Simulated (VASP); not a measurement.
Consider the following.

```xyz
3
Lattice="1.7925 -3.1048 0.0000 1.7925 3.1048 0.0000 0.0000 0.0000 6.1330" Properties=species:S:1:pos:R:3 pbc="T T T"
Hf     1.7925    -3.1048     0.0000
S      1.7925     1.0349     1.4208
S      1.7925    -1.0349     4.7122
```

Calculation: MS2 meta-GGA, VASP's PBE PAW potentials (set 64) (plane waves; VASP 6.6.1). Settings: 520 eV cut-off, 7×7×4 Γ-centred mesh, Gaussian smearing of 0.050 eV, potentials Hf_pv S.

**Question.** The ions and cell shape at fixed volume are relaxed. Predict the relaxed structure.

**Answer.** 
```xyz
3
Lattice="1.8054 -3.1270 0.0000 1.8054 3.1270 0.0000 0.0000 0.0000 6.0462" Properties=species:S:1:pos:R:3 pbc="T T T"
Hf     0.0000     0.0000     0.0000
S      1.8054     1.0423     1.4380
S      1.8054    -1.0423     4.6082
```
Space group P-3m1 (164), at a tolerance of 0.03 Å.

**Question.** How much energy does the relaxation gain?

**Answer.** The energy (σ→0) changes by -5.4 meV/atom, in 5 ionic steps.

```
step  E(σ→0) (eV)  max force (eV/Å)  pressure (GPa)  volume (Å³)
----  -----------  ----------------  --------------  -----------
1        -15.8472             0.405            3.15        68.27
2        -15.8585             0.152            1.87        68.27
3        -15.8608             0.025            0.98        68.27
4        -15.8631             0.009            0.72        68.27
5        -15.8635             0.001            0.54        68.27
```

The compound is HfS2 in the 1T layered structure. This cell is one point of a volume scan, at 0.97 of the reference volume. Symmetry was kept, so distortions that lower it aren't found.
